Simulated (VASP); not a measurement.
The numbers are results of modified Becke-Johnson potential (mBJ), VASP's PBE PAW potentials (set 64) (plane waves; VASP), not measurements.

A VASP calculation is set up with these files.

INCAR:
```
ALGO  =  Normal
EDIFF  =  1E-6
ENCUT  =  520
ISIF  =  0
ISMEAR  =  0
LASPH  =  .TRUE.
LCHARG  =  .FALSE.
LMAXMIX  =  6
LMIXTAU  =  .TRUE.
LREAL  =  .FALSE.
LWAVE  =  .FALSE.
METAGGA  =  MBJ
NELM  =  200
PREC  =  Accurate
SIGMA  =  0.05
SYSTEM  =  HfS2
```

File KPOINTS_OPT:
```
k-points along high-symmetry lines
7
Line-mode
Reciprocal
  0.000000   0.000000   0.000000 ! GAMMA
  0.500000   0.000000   0.000000 ! M

  0.500000   0.000000   0.000000 ! M
  0.333333   0.333333   0.000000 ! K

  0.333333   0.333333   0.000000 ! K
  0.000000   0.000000   0.000000 ! GAMMA

  0.000000   0.000000   0.000000 ! GAMMA
  0.000000   0.000000   0.500000 ! A

  0.000000   0.000000   0.500000 ! A
  0.500000   0.000000   0.500000 ! L

  0.500000   0.000000   0.500000 ! L
  0.333333   0.333333   0.500000 ! H

  0.333333   0.333333   0.500000 ! H
  0.000000   0.000000   0.500000 ! A

  0.500000   0.000000   0.500000 ! L
  0.500000   0.000000   0.000000 ! M

  0.333333   0.333333   0.500000 ! H
  0.333333   0.333333   0.000000 ! K
```

### POSCAR
```
HfS2
1
    1.8243928649    -3.1599409163     0.0000000000
    1.8243928649     3.1599409163     0.0000000000
    0.0000000000     0.0000000000     6.5060696051
Hf S
1 2
Direct
  0.0000000000   0.0000000000   0.0000000000
  0.3333330000   0.6666670000   0.2215856340
  0.6666670000   0.3333330000   0.7784143660
```

KPOINTS:
```
Automatic mesh
0
Gamma
6 6 4
0 0 0
```

POTCAR, in this order: Hf_pv S (PBE.64 set). Program: vasp_std. Read from the step before: WAVECAR.

Output of the run:

### OSZICAR
```
       N       E                     dE             d eps       ncg     rms          rms(c)
DAV:   1     0.825483667335E+03    0.82548E+03   -0.14046E+00   727   0.119E+01    0.718E+00
DAV:   2     0.824871592840E+03   -0.61207E+00   -0.49800E+00   762   0.162E+01    0.236E+01
DAV:   3     0.824160194157E+03   -0.71140E+00   -0.63341E-01  1025   0.375E+00    0.283E+01
DAV:   4     0.824188222931E+03    0.28029E-01   -0.47178E-02   888   0.116E+00    0.289E+01
DAV:   5     0.824712072770E+03    0.52385E+00   -0.21888E-01   875   0.193E+00    0.257E+01
DAV:   6     0.824570829207E+03   -0.14124E+00   -0.65378E-03   972   0.642E-01    0.280E+01
DAV:   7     0.826494704538E+03    0.19239E+01   -0.55448E-01   874   0.502E+00    0.802E+00
DAV:   8     0.826618136351E+03    0.12343E+00   -0.11120E-01   881   0.268E+00    0.101E+01
DAV:   9     0.826499185331E+03   -0.11895E+00   -0.49394E-02   818   0.114E+00    0.113E+01
DAV:  10     0.826775491245E+03    0.27631E+00   -0.54601E-02   881   0.129E+00    0.956E+00
DAV:  11     0.826469121475E+03   -0.30637E+00   -0.17708E-02   881   0.905E-01    0.146E+01
DAV:  12     0.826360493154E+03   -0.10863E+00   -0.92342E-03   790   0.578E-01    0.158E+01
DAV:  13     0.826503134853E+03    0.14264E+00   -0.60894E-03   936   0.500E-01    0.136E+01
DAV:  14     0.826402668150E+03   -0.10047E+00   -0.21121E-03   895   0.402E-01    0.149E+01
DAV:  15     0.826445677678E+03    0.43010E-01   -0.42192E-04   912   0.166E-01    0.140E+01
DAV:  16     0.826626291353E+03    0.18061E+00   -0.26846E-03   811   0.477E-01    0.106E+01
DAV:  17     0.826701428374E+03    0.75137E-01   -0.10472E-03   720   0.337E-01    0.938E+00
DAV:  18     0.826803724679E+03    0.10230E+00   -0.28621E-03   734   0.438E-01    0.779E+00
DAV:  19     0.826957672273E+03    0.15395E+00   -0.26677E-03   888   0.437E-01    0.536E+00
DAV:  20     0.827098193062E+03    0.14052E+00   -0.30938E-03   867   0.500E-01    0.331E+00
DAV:  21     0.827201007803E+03    0.10281E+00   -0.18435E-03   902   0.392E-01    0.203E+00
DAV:  22     0.827249123059E+03    0.48115E-01   -0.69679E-04   895   0.243E-01    0.140E+00
DAV:  23     0.827307422581E+03    0.58300E-01   -0.41480E-04   888   0.185E-01    0.537E-01
DAV:  24     0.827338547706E+03    0.31125E-01   -0.24253E-04   895   0.141E-01    0.223E-01
DAV:  25     0.827344551021E+03    0.60033E-02   -0.42871E-05   895   0.622E-02    0.178E-01
DAV:  26     0.827354649514E+03    0.10098E-01   -0.19291E-05   957   0.416E-02    0.478E-02
DAV:  27     0.827359065114E+03    0.44156E-02   -0.11575E-05   860   0.316E-02    0.276E-02
DAV:  28     0.827361704614E+03    0.26395E-02   -0.45802E-06   895   0.214E-02    0.104E-02
DAV:  29     0.827363455732E+03    0.17511E-02   -0.16860E-06   474   0.132E-02    0.666E-03
DAV:  30     0.827363726259E+03    0.27053E-03   -0.71218E-07   416   0.741E-03    0.153E-03
DAV:  31     0.827364021610E+03    0.29535E-03   -0.11334E-07   409   0.313E-03    0.523E-03
DAV:  32     0.827363638460E+03   -0.38315E-03   -0.72476E-08   395   0.195E-03    0.249E-03
DAV:  33     0.827363802878E+03    0.16442E-03   -0.18479E-08   402   0.109E-03    0.102E-03
DAV:  34     0.827363767514E+03   -0.35364E-04   -0.77657E-09   402   0.662E-04    0.615E-04
DAV:  35     0.827363804688E+03    0.37174E-04   -0.19045E-09   395   0.354E-04    0.337E-04
DAV:  36     0.827363805658E+03    0.96996E-06   -0.12680E-09   402   0.293E-04
   1 F= 0.82736381E+03 E0= 0.82736381E+03  d E =-.116691E-15
       N       E                     dE             ncg
       N       E                     dE             ncg
       N       E                     dE             ncg
```

**OUTCAR**
```
------------------------ aborting loop because EDIFF is reached ----------------------------------------
  volume of cell :       75.01
      direct lattice vectors                 reciprocal lattice vectors
     1.824392865 -3.159940916  0.000000000     0.274063777 -0.158230807  0.000000000
     1.824392865  3.159940916  0.000000000     0.274063777  0.158230807  0.000000000
     0.000000000  0.000000000  6.506069605     0.000000000  0.000000000  0.153702629
  FREE ENERGIE OF THE ION-ELECTRON SYSTEM (eV)
  ---------------------------------------------------
  free  energy   TOTEN  =       827.3638056581 eV

  energy  without entropy=      827.3638056581  energy(sigma->0) =      827.36380566

     CMBJ =    1.0000

     CMBJA=   -0.0120

     CMBJB=    1.0230

     CMBJE=    0.5000

    CMBJ =    1.2869
```
(Selected blocks of OUTCAR.)

File OUTCAR:
```
 val. band max:        2.0553126524   @ k =   0.0000   0.0000   0.0000

 cond. band min:       4.2839446556   @ k =   0.5000   0.0000   0.5000


 Fermi energy:         2.3244164382

 k-point     1 :       0.0000    0.0000    0.0000
  band No.  band energies     occupation
      1     -28.0428      2.00000
      2     -27.9299      2.00000
      3     -27.9299      2.00000
      4     -10.6587      2.00000
      5      -9.2402      2.00000
      6      -1.6271      2.00000
      7      -0.4186      2.00000
      8      -0.4186      2.00000
      9       1.8931      2.00000
     10       2.0553      2.00000
     11       2.0553      2.00000
     12       5.0766      0.00000
     13       5.0767      0.00000
     14       5.8340      0.00000
     15       8.3322      0.00000

 k-point     2 :       0.1667    0.0000    0.0000
  band No.  band energies     occupation
      1     -28.0335      2.00000
      2     -27.9755      2.00000
      3     -27.9401      2.00000
      4     -10.3718      2.00000
      5      -9.2856      2.00000
      6      -1.3120      2.00000
      7      -0.7163      2.00000
      8      -0.2955      2.00000
      9       0.7766      2.00000
     10       1.5927      2.00000
     11       2.0357      2.00000
     12       4.9825      0.00000
     13       5.7635      0.00000
     14       6.2201      0.00000
     15       7.9367      0.00000

 k-point     3 :       0.3333    0.0000    0.0000
  band No.  band energies     occupation
      1     -28.0658      2.00000
      2     -28.0141      2.00000
      3     -27.9602      2.00000
      4      -9.7785      2.00000
      5      -9.3227      2.00000
      6      -1.4647      2.00000
      7      -0.7358      2.00000
      8      -0.1911      2.00000
      9      -0.1585      2.00000
     10       1.1128      2.00000
     11       1.4537      2.00000
     12       4.5542      0.00000
     13       6.6918      0.00000
     14       6.9485      0.00000
     15       8.6432      0.00000
...
```

mBJ is a potential without an energy functional, so only the levels count. Without a dispersion term in the relaxation, distances and binding between the weakly bound layers, chains or molecules are unreliable, and so is what depends on them. Unless said otherwise, spin-orbit coupling is left out, though it shifts the bands of the heavy elements here.

The compound is HfS2 in the 1T layered structure. It was relaxed first, which changed the volume by +12 %. The cell's shape comes from a PBE relaxation.
